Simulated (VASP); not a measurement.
# AlTlGaBSb2P2 (P1) in VASP: single point with PBEsol

Aim: the single point of AlTlGaBSb2P2 with PBEsol.

Program: VASP 6.6.1. These are calculated values, not measurements. Logs are shortened: lines on timing, memory, paths and dates and some standing lists are left out, and cuts for length are marked.

## (1) The cell of the first run

The typed cell holds 24 atoms: a = 7.999 Å, b = 8.040 Å, c = 9.818 Å, α = 90.44°, β = 89.31°, γ = 119.45°.

## (2) Single point, PBEsol

INCAR

```
SYSTEM = AlTlGaBSb2P2
ALGO = Normal
EDIFF = 1E-6
ENCUT = 520
GGA = PS
ISIF = 2
ISMEAR = 0
ISYM = 0
LASPH = .True.
LCHARG = .False.
LREAL = Auto
LWAVE = .False.
NBANDS = 96
NELM = 60
PREC = Accurate
SIGMA = 0.1
```

KPOINTS

```
Automatic mesh
0
Gamma
  2 2 2
  0.5 0.5 0.5
```

POSCAR

```
AlTlGaBSb2P2
1.0
   -5.6947600065     -5.6172553948     -0.0062106056
   -0.0230501549      5.6465161553      5.7233923461
   -5.7061243371      5.6224091198     -5.6762351557
B Al P Ga Sb Tl
3 3 6 3 6 3
Direct
    0.5364058136     -0.0042000862     -0.0242295214
    0.8396126339      0.1596803040      0.6764473779
    0.6600338444      0.8262153035      0.3291609217
   -0.0245639867     -0.0119890329      0.9846269873
    0.0139017870      0.5031369108      0.9767502652
    0.1861228711      0.8510859178      0.3258041356
    0.8142986765      0.1488939332      0.8846936364
    0.1154494207      0.2963406767      0.6105017297
    0.5102443553      0.5388404761      0.2920854927
    0.3598515737      0.7199133447      0.9298477056
    0.8461781014      0.6671358805      0.9258621570
    0.1708587311      0.8506131991      0.5646494702
    0.3105443127      0.1513130993      0.6647599166
    0.6636378933      0.3472932898      0.3243421457
    0.1715259917      0.3391263002      0.3682401196
    0.3453240888      0.1325238356      0.9279281327
    0.6712209947      0.2969908442      0.5852613550
    0.0124323492      0.5040618824      0.2431324080
    0.6717143980      0.8738000628      0.5600494454
    0.5337225240      0.9979742956      0.2157403011
   -0.0276045229      0.9940438722      0.2523316278
    0.4973217113      0.5101629714      1.0228765833
    0.8303300904      0.6703815774      0.6644897574
    0.3089990551      0.6562953170      0.6735468227
```

Potentials or basis: VASP PAW PBE potentials, release 64 (B, Al, P, Ga_d, Sb, Tl_d).

Command:

```bash
cat potpaw_PBE.64/B/POTCAR potpaw_PBE.64/Al/POTCAR potpaw_PBE.64/P/POTCAR potpaw_PBE.64/Ga_d/POTCAR potpaw_PBE.64/Sb/POTCAR potpaw_PBE.64/Tl_d/POTCAR > POTCAR
mpirun -np 1 vasp_std > vasp.out
```

OUTCAR:

```text
SYSTEM = AlTlGaBSb2P2
   EDIFF = 1E-6
   ENCUT = 520
   GGA = PS
   ISIF = 2
   ISMEAR = 0
   ISYM = 0
   LASPH = .True.
   LREAL = Auto
   NELM = 60
   PREC = Accurate

 ion  position               nearest neighbor table
   1  0.536  0.996  0.976-  10 2.01   7 2.13  16 2.33  20 2.36
   2  0.840  0.160  0.676-   8 2.02   7 2.05  17 2.31  19 2.31
   3  0.660  0.826  0.329-   9 2.04  19 2.29  21 2.30  20 2.36
   4  0.975  0.988  0.985-  11 2.33   7 2.45  21 2.63  16 2.65
   5  0.014  0.503  0.977-  11 2.36  10 2.48  18 2.62   7 2.65  24 3.60
   6  0.186  0.851  0.326-  12 2.35  18 2.56  21 2.60  20 2.65
   7  0.814  0.149  0.885-   2 2.05   1 2.13   4 2.45   5 2.65
   8  0.115  0.296  0.611-   2 2.02  15 2.41  13 2.43  24 2.60
   9  0.510  0.539  0.292-   3 2.04  14 2.42  15 2.48  22 2.65
  10  0.360  0.720  0.930-   1 2.01   5 2.48  24 2.56  22 2.60
  11  0.846  0.667  0.926-   4 2.33   5 2.36  23 2.57  22 2.60
  12  0.171  0.851  0.565-  13 2.32   6 2.35  23 2.56  24 2.56
  13  0.311  0.151  0.665-  12 2.32   8 2.43  16 2.62  17 2.63
  14  0.664  0.347  0.324-   9 2.42  18 2.55  17 2.60  20 2.69
  15  0.172  0.339  0.368-   8 2.41   9 2.48  18 2.57  21 2.68
  16  0.345  0.133  0.928-   1 2.33  13 2.62   4 2.65  22 2.81  20 3.63
  17  0.671  0.297  0.585-   2 2.31  14 2.60  13 2.63  23 2.73  19 3.41
  18  0.012  0.504  0.243-  14 2.55   6 2.56  15 2.57   5 2.62
  19  0.672  0.874  0.560-   3 2.29   2 2.31  23 2.73  24 2.77  17 3.41  21 3.66
  20  0.534  0.998  0.216-   1 2.36   3 2.36   6 2.65  14 2.69  21 3.55  16 3.63
  21  0.972  0.994  0.252-   3 2.30   6 2.60   4 2.63  15 2.68  20 3.55  19 3.66
  22  0.497  0.510  0.023-  10 2.60  11 2.60   9 2.65  16 2.81
  23  0.830  0.670  0.664-  12 2.56  11 2.57  19 2.73  17 2.73  24 3.89  24 4.12
  24  0.309  0.656  0.674-  12 2.56  10 2.56   8 2.60  19 2.77   5 3.60  23 3.89  23 4.12

IMPORTANT INFORMATION: All symmetrisations will be switched off!
NOSYMM: (Re-)initialisation of all symmetry stuff for point group C_1.

----------------------------------------------------------------------------------------

                                     Primitive cell

  volume of cell :     549.7618

  direct lattice vectors                    reciprocal lattice vectors
    -5.694760007 -5.617255395 -0.006210606    -0.116832799 -0.059642609  0.058370966
    -0.023050155  5.646516155  5.723392346    -0.058061114  0.058733364  0.116543258
    -5.706124337  5.622409120 -5.676235156    -0.058415644  0.059286568 -0.058725496

  length of vectors
     7.998992954  8.039956216  9.817891057     0.143576856  0.142839183  0.101862499

  position of ions in fractional coordinates (direct lattice)
     0.536405814  0.995799914  0.975770479
     0.839612634  0.159680304  0.676447378
     0.660033844  0.826215303  0.329160922
     0.975436013  0.988010967  0.984626987
     0.013901787  0.503136911  0.976750265
     0.186122871  0.851085918  0.325804136
[... 16 lines left out ...]
     0.830330090  0.670381577  0.664489757
     0.308999055  0.656295317  0.673546823

  ion indices of the primitive-cell ions
   primitive index   ion index
                 1           1
                 2           2
                 3           3
                 4           4
                 5           5
                 6           6
[... 16 lines left out ...]
                23          23
                24          24

----------------------------------------------------------------------------------------

 KPOINTS: Automatic mesh

Automatic generation of k-mesh.
 Grid dimensions read from file:
 generate k-points for:    2    2    2

 Generating k-lattice:

  Cartesian coordinates                     Fractional coordinates (reciprocal lattice)
    -0.058416400 -0.029821304  0.029185483     0.500000000  0.000000000 -0.000000000
    -0.029030557  0.029366682  0.058271629     0.000000000  0.500000000 -0.000000000
    -0.029207822  0.029643284 -0.029362748     0.000000000 -0.000000000  0.500000000

  Length of vectors
     0.071788428  0.071419591  0.050931249

  Shift w.r.t. Gamma in fractional coordinates (k-lattice)
     0.500000000  0.500000000  0.500000000

 Subroutine IBZKPT returns following result:
 ===========================================

 Found      4 irreducible k-points:

 Following reciprocal coordinates:
            Coordinates               Weight
  0.250000  0.250000  0.250000      2.000000
 -0.250000  0.250000  0.250000      2.000000
  0.250000 -0.250000  0.250000      2.000000
 -0.250000 -0.250000  0.250000      2.000000
   k-points           NKPTS =      4   k-points in BZ     NKDIM =      4   number of bands    NBANDS=     96
   number of dos      NEDOS =    301   number of ions     NIONS =     24
   total plane-waves  NPLWV = 288000
   dimension x,y,z NGX =    60 NGY =   60 NGZ =   80
   dimension x,y,z NGXF=   120 NGYF=  120 NGZF=  160
   ions per type =               3   3   6   3   6   3
   NGX,Y,Z   is equivalent  to a cutoff of  12.47, 12.41, 13.55 a.u.
   NGXF,Y,Z  is equivalent  to a cutoff of  24.94, 24.81, 27.09 a.u.
 SYSTEM =  AlTlGaBSb2P2
   PREC   = accura    normal or accurate (medium, high low for compatibility)
   ISTART =      0    job   : 0-new  1-cont  2-samecut
   ICHARG =      2    charge: 1-file 2-atom 10-const
   ISPIN  =      1    spin polarized calculation?
   LNONCOLLINEAR =      F non collinear calculations
   LSORBIT =      F    spin-orbit coupling
   LASPH  =      T    aspherical Exc in radial PAW
   ENCUT  =  520.0 eV  38.22 Ry    6.18 a.u.  14.87 14.95 18.25*2*pi/ulx,y,z
   NELM   =     60;   NELMIN=  2; NELMDL= -5     # of ELM steps
   EDIFF  = 0.1E-05   stopping-criterion for ELM
   LREAL  =      T    real-space projection
   EDIFFG = 0.1E-04   stopping-criterion for IOM
   NSW    =      0    number of steps for IOM
   IBRION =     -1    ionic relax: 0-MD 1-quasi-New 2-CG
   NFREE  =      0    steps in history (QN), initial steepest desc. (CG)
   ISIF   =      2    stress and relaxation
   ISYM   =      0    0-nonsym 1-usesym 2-fastsym
   POTIM  = 0.5000    time-step for ionic-motion
   TEBEG  =    0.0;   TEEND  =   0.0 temperature during run
   PSTRESS=    0.0 pullay stress
   NELECT =     156.0000    total number of electrons
   NUPDOWN=      -1.0000    fix difference up-down
   EMIN   =  10.00;   EMAX   =-10.00  energy-range for DOS
   EFERMI =   0.00;   METHOD = LEGACY
   ISMEAR =     0;   SIGMA  =   0.10  broadening in eV -4-tet -1-fermi 0-gaus
   EFERMI_NEDOS =   21; number of points for ismear=-14 and -15
   IALGO  =     38    algorithm
   IMIX   =      4    mixing-type and parameters
     AMIX     =   0.40;   BMIX     =  1.00
     AMIX_MAG =   1.60;   BMIX_MAG =  1.00
  volume/ion in A,a.u.               =      22.91       154.58
  Fermi-wavevector in a.u.,A,eV,Ry     =   1.075783  2.032936 15.746158  1.157310
  Thomas-Fermi vector in A             =   2.211650
   LORBIT       =      0    0 simple, 1 ext, 2 COOP (PROOUT), +10 PAW based schemes
   GGA     = PS    functional components
   LHFCALC =     F    Hartree Fock is set to
   AEXX    =    0.0000 exact exchange contribution
   IVDW    =     0    specifies the selected vdW correction
   LEPSILON=     F    determine dielectric tensor
   LRPA    =     F    only Hartree local field effects (RPA)
 non-spin polarized calculation
 Gauss-broadening in eV      SIGMA  =   0.10
  energy-cutoff  :      520.00
  volume of cell :      549.76
 maximum number of plane-waves:     14818
   NGX = 29   NGY = 29   NGZ = 37

 number of electron     155.9999997 magnetization

 Free energy of the ion-electron system (eV)
  ---------------------------------------------------
  ext. energy  EPLUGINS =         0.00000000
  ---------------------------------------------------
  free energy    TOTEN  =      -111.52009534 eV

  energy without entropy =     -111.52006885  energy(sigma->0) =     -111.52008210

 E-fermi :   5.9147     XC(G=0):  -9.6819

 val. band max:        5.6506604081   @ k =   0.2500  -0.2500   0.2500
 cond. band min:       6.1788931968   @ k =   0.2500  -0.2500   0.2500
 fundamental gap:      0.5282327887
 Fermi energy:         5.9147062644

 k-point     1 :       0.2500    0.2500    0.2500
  band No.  band energies     occupation
      1      -9.3865      2.00000
      2      -9.3698      2.00000
      3      -9.3562      2.00000
      4      -9.3196      2.00000
      5      -9.2914      2.00000
      6      -9.2826      2.00000
[... 82 lines left out ...]
     89       8.3100      0.00000
     90       8.4439      0.00000

 k-point     2 :      -0.2500    0.2500    0.2500
  band No.  band energies     occupation
      1      -9.3866      2.00000
      2      -9.3702      2.00000
      3      -9.3558      2.00000
      4      -9.3198      2.00000
      5      -9.2915      2.00000
      6      -9.2826      2.00000
[... 82 lines left out ...]
     89       7.9735      0.00000
     90       8.1239      0.00000

 k-point     3 :       0.2500   -0.2500    0.2500
  band No.  band energies     occupation
      1      -9.3866      2.00000
      2      -9.3702      2.00000
      3      -9.3558      2.00000
      4      -9.3198      2.00000
      5      -9.2915      2.00000
      6      -9.2826      2.00000
[... 82 lines left out ...]
     89       8.0274      0.00000
     90       8.2001      0.00000

 k-point     4 :      -0.2500   -0.2500    0.2500
  band No.  band energies     occupation
      1      -9.3865      2.00000
      2      -9.3698      2.00000
      3      -9.3563      2.00000
      4      -9.3196      2.00000
      5      -9.2914      2.00000
      6      -9.2826      2.00000
[... 82 lines left out ...]
     89       8.3721      0.00000
     90       8.5231      0.00000
 [bands above 90 left out]

------------------------ aborting loop because EDIFF is reached ----------------------------------------

  FORCE on cell =-STRESS in cart. coord.  units (eV):
  Direction    XX          YY          ZZ          XY          YZ          ZX
  --------------------------------------------------------------------------------------
  -------------------------------------------------------------------------------------
  Total        0.5662191      0.2883556      0.6720132     -0.0967284     -0.1302636      0.2893873
  in kB        1.6501392      0.8403581      1.9584562     -0.2818968     -0.3796286      0.8433648
  external PRESSURE =       1.4829845 kB  Pullay stress =       0.0000000 kB

 VOLUME and BASIS-vectors are now :
 -----------------------------------------------------------------------------
  energy-cutoff  :      520.00
  volume of cell :      549.76
      direct lattice vectors                 reciprocal lattice vectors
    -5.694760007 -5.617255395 -0.006210606    -0.116832799 -0.059642609  0.058370966
    -0.023050155  5.646516155  5.723392346    -0.058061114  0.058733364  0.116543258
    -5.706124337  5.622409120 -5.676235156    -0.058415644  0.059286568 -0.058725496

 POSITION                                       TOTAL-FORCE (eV/Angst)
 -----------------------------------------------------------------------------------
     -8.64552      8.09585      0.15732        -0.006156     -0.048718      0.017703
     -8.64497     -0.01142     -2.93098        -0.054335     -0.011311     -0.008328
     -5.65601      2.80834      2.85626         0.026699     -0.007594     -0.035049
    -11.19605      5.63552      0.05974         0.038732      0.026200     -0.001776
     -5.66422      8.25457     -2.66470         0.033129     -0.009257      0.008584
     -2.93862      5.59197      3.02060        -0.045404      0.026215      0.010949
[... 16 lines left out ...]
     -8.53564      2.85718      0.05990         0.011511      0.010505     -0.001630
     -5.61815      5.75701     -0.06889         0.012659     -0.012930     -0.003343
 -----------------------------------------------------------------------------------
    total drift:                               -0.002813     -0.008713     -0.009102

  FREE ENERGIE OF THE ION-ELECTRON SYSTEM (eV)
  ---------------------------------------------------
  free  energy   TOTEN  =      -111.5200953413 eV

  energy  without entropy=     -111.5200688536  energy(sigma->0) =     -111.52008210
```

Wall time 6.4 min (1 thread of Intel Xeon Platinum 8375C at 2.90GHz (Ice Lake), shared host); peak memory 0.7 GiB.

Results:

| Property | Result |
| --- | --- |
| Free energy | -111.5201 eV |
| Pressure | 0.1 GPa |
| Largest force | 0.056 eV/Å |
| Band gap on the k mesh | 0.53 eV |

Forces in eV/Å, atoms in the order of the input:
```
B   -0.006 -0.049  0.018
B   -0.054 -0.011 -0.008
B    0.027 -0.008 -0.035
Al   0.039  0.026 -0.002
Al   0.033 -0.009  0.009
Al  -0.045  0.026  0.011
P   -0.002 -0.007 -0.012
P   -0.030  0.002  0.021
P    0.000 -0.008 -0.011
P   -0.006 -0.002  0.013
P   -0.007  0.003  0.000
P    0.008  0.029 -0.010
Ga   0.021  0.007 -0.019
Ga   0.002  0.005  0.021
Ga  -0.019  0.008 -0.020
Sb  -0.008 -0.006  0.017
Sb   0.030  0.021  0.012
Sb   0.020 -0.021 -0.011
Sb  -0.012 -0.004 -0.039
Sb  -0.010  0.014  0.011
Sb   0.000 -0.016  0.037
Tl  -0.003  0.001  0.001
Tl   0.012  0.011 -0.002
Tl   0.013 -0.013 -0.003
```

Stress tensor (GPa, compression positive):
```
 0.17 -0.03  0.08
-0.03  0.08 -0.04
 0.08 -0.04  0.20
```

Caveat: the PAW data sets were made with another functional, which shifts forces and pressure a little; spin-orbit coupling is left out, which moves the levels of the heavy elements; a shifted mesh leaves out Γ, where band edges can lie. A k mesh can miss the band edges.
